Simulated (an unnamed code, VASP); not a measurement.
# CaBr2 (1T-CaBr2, 1 layer): VASP beside the unnamed code, part 2 of 2

Wanted: the spread between two codes on one cell, functional and k mesh. Of the first pair: The structure shown is the start of the unnamed-code relaxation below; VASP solves that cell, so the two are compared at the walk's first step.

VASP 6.6.1 and the unnamed code.

So far: Set-up; the unnamed code: relaxation, PBE.

### 3. VASP: single point, PBE, start cell, pair 1

Level of this step: VASP Kohn-Sham DFT of a periodic cell, PBE, VASP PAW PBE potentials, recommended; plane waves and PAW (Br, Ca_sv) (VASP).

The same cell, functional, mesh and smearing now go to VASP, with its own data sets.

Lines of VASP's logs that name or quote its potential files are left out.

The input, INCAR:

```
ALGO = Normal
DIPOL = 0.5 0.5 0.500
EDIFF = 1E-6
ENCUT = 520
GGA = PE
IDIPOL = 3
ISIF = 2
ISMEAR = -1
LASPH = T
LCHARG = F
LDIPOL = T
LREAL = F
LWAVE = F
NBANDS = 19
NELM = 60
PREC = Accurate
SIGMA = 0.05
```

The input, POSCAR:

```
CaBr2
1.0
    4.2700000000      0.0000000000      0.0000000000
   -2.1350000000      3.6979284742      0.0000000000
    0.0000000000      0.0000000000     18.0239250432
Br Ca
2 1
Direct
    0.6666666667      0.3333333333      0.4161135814
    0.3333333333      0.6666666667      0.5838864186
    0.0000000000      0.0000000000      0.5000000000
```

The input, KPOINTS:

```
k-points
0
Gamma
  6 6 1
```

The projector-augmented-wave data sets are Br and Ca_sv (PBE family, release 64).

The run is started by

```console
$ mpirun -np 1 vasp_std > vasp.out
```

Numbers of over 12 decimals in the logs are rounded to 6 here.

What it wrote:

```text
[banner, memory and clock lines left out]
POSCAR found type information on POSCAR BrCa
 POSCAR found :  2 types and       3 ions
 LDA part: xc-table for (Slater+PW92), standard interpolation
 POSCAR, INCAR and KPOINTS ok, starting setup
 FFT: planning ... GRIDC
 FFT: planning ... GRID_SOFT
 FFT: planning ... GRID
 WAVECAR not read
 entering main loop
N       E                     dE             d eps       ncg     rms          rms(c)
DAV:   1     0.178485893905E+03    0.17849E+03   -0.96303E+03   298   0.933E+02
DAV:   2     0.917149731908E+01   -0.16931E+03   -0.16531E+03   359   0.220E+02
DAV:   3    -0.108427168753E+02   -0.20014E+02   -0.19942E+02   398   0.674E+01
DAV:   4    -0.115243162905E+02   -0.68160E+00   -0.67972E+00   436   0.117E+01
DAV:   5    -0.115465375600E+02   -0.22221E-01   -0.22197E-01   425   0.165E+00    0.463E+00
DAV:   6    -0.114046438373E+02    0.14189E+00   -0.26201E-01   377   0.248E+00    0.267E+00
DAV:   7    -0.113873063828E+02    0.17337E-01   -0.25341E-01   388   0.270E+00    0.674E-01
DAV:   8    -0.113902388032E+02   -0.29324E-02   -0.14003E-02   396   0.759E-01    0.180E-01
DAV:   9    -0.113902980480E+02   -0.59245E-04   -0.83240E-04   444   0.182E-01    0.667E-02
DAV:  10    -0.113903153003E+02   -0.17252E-04   -0.27123E-04   404   0.903E-02    0.261E-02
DAV:  11    -0.113903710314E+02   -0.55731E-04   -0.27646E-04   374   0.796E-02    0.242E-02
DAV:  12    -0.113905355271E+02   -0.16450E-03   -0.45040E-05   325   0.269E-02    0.130E-02
DAV:  13    -0.113906240522E+02   -0.88525E-04   -0.24118E-05   361   0.221E-02    0.120E-02
DAV:  14    -0.113907223951E+02   -0.98343E-04   -0.22475E-05   369   0.199E-02    0.804E-03
DAV:  15    -0.113907243690E+02   -0.19740E-05   -0.22283E-06   396   0.636E-03    0.222E-03
DAV:  16    -0.113907865758E+02   -0.62207E-04   -0.31538E-06   349   0.608E-03    0.174E-03
DAV:  17    -0.113908010703E+02   -0.14494E-04   -0.45153E-07   302   0.222E-03    0.693E-04
DAV:  18    -0.113908217438E+02   -0.20674E-04   -0.13799E-06   318   0.311E-03    0.237E-04
DAV:  19    -0.113908224389E+02   -0.69508E-06   -0.30759E-08   329   0.656E-04
   1 F= -.11390822E+02 E0= -.11390822E+02  d E =-.568326E-10
```

OUTCAR, selected parts (step 3):

```text
 ion  position               nearest neighbor table
   1  0.667  0.333  0.416-   3 2.89   3 2.89   3 2.89
   2  0.333  0.667  0.584-   3 2.89   3 2.89   3 2.89
   3  0.000  0.000  0.500-   1 2.89   2 2.89   1 2.89   2 2.89   1 2.89   2 2.89

----------------------------------------------------------------------------------------

  volume of cell :     284.6006

  direct lattice vectors                    reciprocal lattice vectors
     4.270000000  0.000000000  0.000000000     0.234192037  0.135210836  0.000000000
    -2.135000000  3.697928474  0.000000000     0.000000000  0.270421672  0.000000000
     0.000000000  0.000000000 18.023925043     0.000000000  0.000000000  0.055481811

 Following reciprocal coordinates:
            Coordinates               Weight
  0.000000  0.000000  0.000000      1.000000
  0.166667  0.000000  0.000000      6.000000
  0.333333  0.000000  0.000000      6.000000
  0.500000  0.000000  0.000000      3.000000
  0.166667  0.166667  0.000000      6.000000
  0.333333  0.166667  0.000000     12.000000
  0.333333  0.333333  0.000000      2.000000
   k-points           NKPTS =      7   k-points in BZ     NKDIM =      7   number of bands    NBANDS=     19
   number of dos      NEDOS =    301   number of ions     NIONS =      3
   total plane-waves  NPLWV = 143360
   dimension x,y,z NGX =    32 NGY =   32 NGZ =  140
   dimension x,y,z NGXF=    64 NGYF=   64 NGZF=  280
   ions per type =               2   1
   NGX,Y,Z   is equivalent  to a cutoff of  12.46, 12.46, 12.91 a.u.
   NGXF,Y,Z  is equivalent  to a cutoff of  24.92, 24.92, 25.83 a.u.
 SYSTEM =  unknown system
   PREC   = accura    normal or accurate (medium, high low for compatibility)
   ISTART =      0    job   : 0-new  1-cont  2-samecut
   ICHARG =      2    charge: 1-file 2-atom 10-const
   ISPIN  =      1    spin polarized calculation?
   LNONCOLLINEAR =      F non collinear calculations
   LSORBIT =      F    spin-orbit coupling
   LASPH  =      T    aspherical Exc in radial PAW
[...]
ISIF   =      2    stress and relaxation
   ISYM   =      2    0-nonsym 1-usesym 2-fastsym
   POTIM  = 0.5000    time-step for ionic-motion
   TEBEG  =    0.0;   TEEND  =   0.0 temperature during run
   PSTRESS=    0.0 pullay stress
   NELECT =      24.0000    total number of electrons
   NUPDOWN=      -1.0000    fix difference up-down
   EMIN   =  10.00;   EMAX   =-10.00  energy-range for DOS
   EFERMI =   0.00;   METHOD = LEGACY
   ISMEAR =    -1;   SIGMA  =   0.05  broadening in eV -4-tet -1-fermi 0-gaus
   EFERMI_NEDOS =   21; number of points for ismear=-14 and -15
   IALGO  =     38    algorithm
   IMIX   =      4    mixing-type and parameters
     AMIX     =   0.40;   BMIX     =  1.00
     AMIX_MAG =   1.60;   BMIX_MAG =  1.00
  volume/ion in A,a.u.               =      94.87       640.19
  Fermi-wavevector in a.u.,A,eV,Ry     =   0.717904  1.356643  7.012264  0.515387
  Thomas-Fermi vector in A             =   1.806705
   LORBIT       =      0    0 simple, 1 ext, 2 COOP (PROOUT), +10 PAW based schemes
   GGA     = PE    functional components
   LHFCALC =     F    Hartree Fock is set to
   AEXX    =    0.0000 exact exchange contribution
   IVDW    =     0    specifies the selected vdW correction
   LEPSILON=     F    determine dielectric tensor
   LRPA    =     F    only Hartree local field effects (RPA)
 non-spin polarized calculation
  energy-cutoff  :      520.00
  volume of cell :      284.60
 maximum number of plane-waves:      7710
 NGX is ok and might be reduce to    32
   NGX = 15   NGY = 15   NGZ = 67

 dipolmoment           0.000000      0.000000      0.000000 electrons x Angstroem

 number of electron      24.0000001 magnetization

 dipolmoment           0.000000      0.000000     -0.000000 electrons x Angstroem

 Free energy of the ion-electron system (eV)
  ---------------------------------------------------
  PAW double counting   =      1466.79300618    -1453.89566150
  entropy T*S    EENTRO =        -0.00000000
  ext. energy  EPLUGINS =         0.00000000
  ---------------------------------------------------
  free energy    TOTEN  =       -11.39082244 eV

  energy without entropy =      -11.39082244  energy(sigma->0) =      -11.39082244

 E-fermi :  -4.0457

 val. band max:       -5.2064277944   @ k =   0.1667   0.0000   0.0000
 cond. band min:      -0.1380579227   @ k =   0.5000   0.0000   0.0000
 fundamental gap:      5.0683698716
 Fermi energy:        -4.0456916791

 k-point     1 :       0.0000    0.0000    0.0000
  band No.  band energies     occupation
      1     -43.8562      2.00000
      2     -24.9220      2.00000
      3     -24.8480      2.00000
      4     -24.8480      2.00000
      5     -18.0373      2.00000
      6     -17.6639      2.00000
      7      -6.8937      2.00000
      8      -6.0385      2.00000
      9      -6.0385      2.00000
     10      -5.3305      2.00000
     11      -5.2532      2.00000
     12      -5.2532      2.00000
     13       0.1000      0.00000
     14       0.5289      0.00000
     15       0.5289      0.00000
     16       1.1066      0.00000
     17       1.3623      0.00000
     18       1.9547      0.00000
     19       1.9547      0.00000

 k-point     2 :       0.1667    0.0000    0.0000
  band No.  band energies     occupation
      1     -43.8553      2.00000
      2     -24.9152      2.00000
      3     -24.8704      2.00000
      4     -24.8518      2.00000
      5     -17.9615      2.00000
      6     -17.6740      2.00000
      7      -6.8037      2.00000
      8      -6.3312      2.00000
      9      -6.0236      2.00000
     10      -5.6938      2.00000
     11      -5.3891      2.00000
     12      -5.2064      2.00000
     13       0.2675      0.00000
     14       0.8025      0.00000
     15       0.8461      0.00000
     16       1.1273      0.00000
     17       1.2674      0.00000
     18       1.9510      0.00000
     19       2.4791      0.00000

 k-point     3 :       0.3333    0.0000    0.0000
  band No.  band energies     occupation
      1     -43.8534      2.00000
      2     -24.9173      2.00000
      3     -24.8982      2.00000
      4     -24.8592      2.00000
      5     -17.8106      2.00000
      6     -17.6910      2.00000
      7      -6.9437      2.00000
      8      -6.6295      2.00000
      9      -5.9814      2.00000
     10      -5.9755      2.00000
     11      -5.6569      2.00000
     12      -5.3376      2.00000
     13      -0.0093      0.00000
     14       1.2556      0.00000
     15       1.3169      0.00000
     16       1.5714      0.00000
     17       2.0828      0.00000
     18       2.0880      0.00000
     19       2.9401      0.00000

------------------------ aborting loop because EDIFF is reached ----------------------------------------

 vacuum level on the upper side and lower side of the slab       (xc-potential included)        -0.206        -0.206

  FORCE on cell =-STRESS in cart. coord.  units (eV):
  Direction    XX          YY          ZZ          XY          YZ          ZX
  --------------------------------------------------------------------------------------
  augment    14.84642    14.84641    14.51894    -0.00002    -0.00000     0.00000
  -------------------------------------------------------------------------------------
  Total        0.6599804      0.6599804      0.7190321      0.0000000      0.0000000      0.0000000
  in kB        3.7154024      3.7154024      4.0478377      0.0000000      0.0000000      0.0000000
  external PRESSURE =       3.8262142 kB  Pullay stress =       0.0000000 kB

 VOLUME and BASIS-vectors are now :
 -----------------------------------------------------------------------------
  energy-cutoff  :      520.00
  volume of cell :      284.60
      direct lattice vectors                 reciprocal lattice vectors
     4.270000000  0.000000000  0.000000000     0.234192037  0.135210836  0.000000000
    -2.135000000  3.697928474  0.000000000     0.000000000  0.270421672  0.000000000
     0.000000000  0.000000000 18.023925043     0.000000000  0.000000000  0.055481811

 POSITION                                       TOTAL-FORCE (eV/Angst)
 -----------------------------------------------------------------------------------
      2.13500      1.23264      7.50000        -0.000000     -0.000000     -0.241544
     -0.00000      2.46529     10.52393         0.000000      0.000000      0.241544
      0.00000      0.00000      9.01196        -0.000000      0.000000      0.000000
 -----------------------------------------------------------------------------------
    total drift:                               -0.000000      0.000000     -0.000000

  FREE ENERGIE OF THE ION-ELECTRON SYSTEM (eV)
  ---------------------------------------------------
  free  energy   TOTEN  =       -11.3908224389 eV

  energy  without entropy=      -11.3908224388  energy(sigma->0) =      -11.39082244

 vacuum level on the upper side and lower side of the slab         2.223         2.223

[... 4 further parts left out ...]
```

### 4. Side by side

Known differences besides the potentials themselves: the cutoff is 420 eV in the unnamed code and 520 eV in VASP. Total energies have different zeros and are not compared.

Forces (eV/Å; atoms numbered as in POSCAR):

```tsv
atom	unnamed code x, y, z	VASP x, y, z
Br1	0.000, 0.000, -0.225	0.000, 0.000, -0.242
Br2	0.000, 0.000, 0.225	0.000, 0.000, 0.242
Ca3	0.000, 0.000, 0.000	0.000, 0.000, 0.000
```

The forces differ by 7.7 meV/Å r.m.s., which is 6.8 % of the r.m.s. force of 0.114 eV/Å (both taken over all components). Where the cell holds vacuum, a pressure given here is an average over it and none of the material.

### 5. The unnamed code: relaxation, PBE

This run makes the geometry at which the two programs are then compared.

The structure compared here is the end of the unnamed-code relaxation.

This is the run of step 2 again, met here at its other cell.

### 6. VASP: single point, PBE, cell relaxed in part, pair 2

The same cell, functional, mesh and smearing now go to VASP, with its own data sets.

The input, INCAR:

```
SYSTEM = CaBr2
  ALGO = Normal
  DIPOL = 0.5 0.5 0.500
  EDIFF = 1E-6
  ENCUT = 520
  GGA = PE
  IDIPOL = 3
  ISIF = 2
  ISMEAR = -1
  LASPH = .TRUE.
  LCHARG = .FALSE.
  LDIPOL = .TRUE.
  LREAL = .FALSE.
  LWAVE = .FALSE.
  NBANDS = 19
  NELM = 100
  PREC = Accurate
  SIGMA = 0.05
```

The input, POSCAR:

```
CaBr2
1.0
    4.2772603595      0.0000000000      0.0000000000
   -2.1386301797      3.7042161299      0.0000000000
    0.0000000000      0.0000000000     18.0239250432
Br Ca
2 1
Direct
    0.6666666667      0.3333333333      0.4131915715
    0.3333333333      0.6666666667      0.5868083891
    0.0000000000      0.0000000000      0.5000000394
```

The input, KPOINTS:

```
k-points
0
G
  6 6 1
  0 0 0
```

The run is started by

```console
$ mpirun -np 1 vasp_std > vasp.out
```

What it wrote:

```text
[... set-up lines as in an earlier step ...]
 entering main loop
N       E                     dE             d eps       ncg     rms          rms(c)
DAV:   1     0.169813726843E+03    0.16981E+03   -0.98712E+03   306   0.948E+02
DAV:   2     0.695005034700E+01   -0.16286E+03   -0.15964E+03   354   0.216E+02
DAV:   3    -0.104103918694E+02   -0.17360E+02   -0.17308E+02   364   0.648E+01
DAV:   4    -0.115235042478E+02   -0.11131E+01   -0.11099E+01   484   0.123E+01
[...]
DAV:  17    -0.114053998276E+02   -0.10583E-04   -0.30588E-07   302   0.213E-03    0.120E-03
DAV:  18    -0.114054177739E+02   -0.17946E-04   -0.12173E-06   306   0.308E-03    0.641E-04
DAV:  19    -0.114054183471E+02   -0.57319E-06   -0.28147E-08   340   0.699E-04
   1 F= -.11405418E+02 E0= -.11405418E+02  d E =-.884415E-11
```

From OUTCAR (step 6):

```text
 POSITION                                       TOTAL-FORCE (eV/Angst)
 -----------------------------------------------------------------------------------
      2.13863      1.23474      7.44733         0.000000      0.000000     -0.012864
     -0.00000      2.46948     10.57659        -0.000000     -0.000000      0.012864
      0.00000      0.00000      9.01196         0.000000      0.000000      0.000000
 -----------------------------------------------------------------------------------
    total drift:                               -0.000000      0.000000     -0.000177

  FREE ENERGIE OF THE ION-ELECTRON SYSTEM (eV)
  ---------------------------------------------------
  free  energy   TOTEN  =       -11.4054183471 eV

  energy  without entropy=      -11.4054183470  energy(sigma->0) =      -11.40541835

[... 1 further part left out ...]
[key lines of the parts left out:]
E-fermi :  -3.9962
```

### 7. Differences

What differs besides the data sets and the points named for the pairs above, as far as they apply: the unnamed code's pressure holds a Pulay correction, VASP's none. Total energies have different zeros and are not compared.

The two programs side by side:

```tsv
quantity	unnamed code	VASP	difference
pressure (GPa)	0.02	0.05	-0.03
gap on the k mesh (eV)	5.023	5.024	0.000
```

The largest component of a force difference here is 15 meV/Å. A gap on the mesh is an upper bound, since the band edges may lie between its points. Where the cell holds vacuum, a pressure given here is an average over it and none of the material.

### 8. Results

| Item | Value |
| --- | --- |
| r.m.s. force difference (single point, PBE, start cell, pair 1) | 7.7 meV/Å |
| difference in gap on the k mesh (single point, PBE, cell relaxed in part, pair 2) | -2.7e-4 eV |
| r.m.s. force difference (single point, PBE, cell relaxed in part, pair 2) | 7.1 meV/Å |

In words: The r.m.s. force difference is 7.7 meV/Å (single point, PBE, start cell, pair 1), within the 12 meV/Å picked in this series as the mark of a large difference. How closely two codes agree says nothing of how well the functional describes the real material.

[Lines on the potential files, build, host, timing and source positions are cut from VASP's logs without a mark.]

[Logs are printed without paths, hosts, clocks, repeated set-up lines and the standing remarks that a program may print on its own settings, such as how far it seeks lower states.]

[Hosts, paths, dates, database ids (printed as entryN), source tags and the programs' standing remarks are cut or masked in the printed files.]

[VASP runs that did not converge can be left out without a line of their own.]
